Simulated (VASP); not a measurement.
OSZICAR of a VASP run on MoSe$_{2}$ (2H layered):

### OSZICAR
```
       N       E                     dE             d eps       ncg     rms          rms(c)
DAV:   1     0.444287057707E+03    0.44429E+03   -0.29013E+04  1680   0.157E+03
DAV:   2    -0.199720467963E+02   -0.46426E+03   -0.45513E+03  1894   0.385E+02
DAV:   3    -0.447947063301E+02   -0.24823E+02   -0.24651E+02  1867   0.762E+01
DAV:   4    -0.453756545323E+02   -0.58095E+00   -0.57897E+00  1851   0.108E+01
DAV:   5    -0.453887012287E+02   -0.13047E-01   -0.13042E-01  1957   0.147E+00    0.272E+01
DAV:   6    -0.440003160561E+02    0.13884E+01   -0.16163E+01  1650   0.208E+01    0.759E+00
DAV:   7    -0.436399979048E+02    0.36032E+00   -0.10265E+01  1647   0.143E+01    0.711E+00
DAV:   8    -0.432652156977E+02    0.37478E+00   -0.16414E+00  1882   0.652E+00    0.174E+00
DAV:   9    -0.432672444489E+02   -0.20288E-02   -0.14403E-01  1948   0.180E+00    0.968E-01
DAV:  10    -0.432625406883E+02    0.47038E-02   -0.32734E-02  1847   0.103E+00    0.126E-01
DAV:  11    -0.432626854121E+02   -0.14472E-03   -0.10090E-03  1822   0.174E-01    0.609E-02
DAV:  12    -0.432626511213E+02    0.34291E-04   -0.27171E-04  1892   0.892E-02    0.150E-02
DAV:  13    -0.432626582753E+02   -0.71540E-05   -0.40855E-05  1782   0.346E-02    0.127E-02
DAV:  14    -0.432626583880E+02   -0.11272E-06   -0.57991E-06  1853   0.133E-02    0.231E-03
DAV:  15    -0.432626584714E+02   -0.83332E-07   -0.31917E-07  1551   0.255E-03
   1 F= -.43262658E+02 E0= -.43262658E+02  d E =0.000000E+00
```

Problem. Which electronic solver shows in the log?

Solution. It is blocked Davidson (ALGO = Normal, or the opening steps of other solvers). The INCAR had ALGO = Normal.

Problem. Can the final energy be trusted as converged?

Solution. The run converged. It stopped with EDIFF = 1E-7, NELM = 100 (PBEsol GGA, plane waves, VASP's PBE PAW potentials (set 64)). Without a dispersion term in the relaxation, distances and binding between the weakly bound layers, chains or molecules are unreliable, and so is what depends on them.

The compound is MoSe2 in the 2H layered structure. It was relaxed first.
